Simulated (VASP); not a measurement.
Method: PBEsol GGA, VASP's PBE PAW potentials (set 64) (plane waves; VASP).

Input for VASP

INCAR:
```
! general
SYSTEM  = TlCl
PREC    = Accurate
ENCUT   = 400
LREAL   = F
LASPH   = T

! electronic loop
EDIFF   = 1E-6
NELM    = 100
ALGO    = Normal
LMAXMIX = 4

! smearing
ISMEAR  = 0
SIGMA   = 0.05

! functional
GGA     = PS

! ions
IBRION  = 2
NSW     = 60
ISIF    = 3
EDIFFG  = -0.01

! output
LWAVE   = F
LCHARG  = F
```

### POSCAR
```
TlCl
1
    3.7676644755    -0.0000000000     0.0000000000
    0.0000000000     3.7676644755    -0.0000000000
   -0.0000000000     0.0000000000     3.7676644755
Tl Cl
1 1
Direct
  0.0000000000   0.0000000000   0.0000000000
  0.5000000000   0.5000000000   0.5000000000
```

**KPOINTS**
```
Automatic mesh
0
Gamma
 6 6 6
0 0 0
```

POTCAR, in this order: Tl_d Cl (PBE.64 set). Program: vasp_std.

The run wrote:

OSZICAR:
```
       N       E                     dE             d eps       ncg     rms          rms(c)
DAV:   1     0.824708747105E+02    0.82471E+02   -0.90843E+03   600   0.103E+03
DAV:   2    -0.380635055602E+01   -0.86277E+02   -0.83938E+02   722   0.226E+02
DAV:   3    -0.675100392588E+01   -0.29447E+01   -0.29416E+01   620   0.393E+01
DAV:   4    -0.677168439727E+01   -0.20680E-01   -0.20680E-01   680   0.400E+00
DAV:   5    -0.677195514473E+01   -0.27075E-03   -0.27075E-03   626   0.435E-01    0.354E+00
DAV:   6    -0.649161599031E+01    0.28034E+00   -0.57802E-01   638   0.480E+00    0.218E+00
DAV:   7    -0.647172906974E+01    0.19887E-01   -0.10272E-01   584   0.182E+00    0.124E+00
DAV:   8    -0.646970428221E+01    0.20248E-02   -0.14827E-02   608   0.989E-01    0.197E-01
DAV:   9    -0.646947160268E+01    0.23268E-03   -0.12882E-03   640   0.230E-01    0.774E-02
DAV:  10    -0.646955627994E+01   -0.84677E-04   -0.20109E-04   572   0.899E-02    0.236E-02
DAV:  11    -0.646955315759E+01    0.31224E-05   -0.98906E-06   650   0.244E-02    0.109E-02
DAV:  12    -0.646955310007E+01    0.57522E-07   -0.20151E-06   514   0.112E-02
   1 F= -.64695531E+01 E0= -.64695531E+01  d E =-.646955E+01
```

File OUTCAR:
```
------------------------ aborting loop because EDIFF is reached ----------------------------------------
  FORCE on cell =-STRESS in cart. coord.  units (eV):
  Direction    XX          YY          ZZ          XY          YZ          ZX
  --------------------------------------------------------------------------------------
  Total       -0.0067182     -0.0067182     -0.0067182      0.0000000     -0.0000000     -0.0000000
  in kB       -0.2012541     -0.2012541     -0.2012541      0.0000000     -0.0000000     -0.0000000
  external PRESSURE =      -0.2012541 kB  Pullay stress =       0.0000000 kB
  volume of cell :       53.48
      direct lattice vectors                 reciprocal lattice vectors
     3.767664476  0.000000000  0.000000000     0.265416416  0.000000000  0.000000000
     0.000000000  3.767664476  0.000000000     0.000000000  0.265416416  0.000000000
     0.000000000  0.000000000  3.767664476     0.000000000  0.000000000  0.265416416
  FREE ENERGIE OF THE ION-ELECTRON SYSTEM (eV)
  ---------------------------------------------------
  free  energy   TOTEN  =        -6.4695531001 eV

  energy  without entropy=       -6.4695531001  energy(sigma->0) =       -6.46955310

 reached required accuracy - stopping structural energy minimisation
```
(Selected blocks of OUTCAR.)

The compound is TlCl in the CsCl type structure. It was relaxed first, which changed the volume by -6 %. The start is the result of an earlier pass.
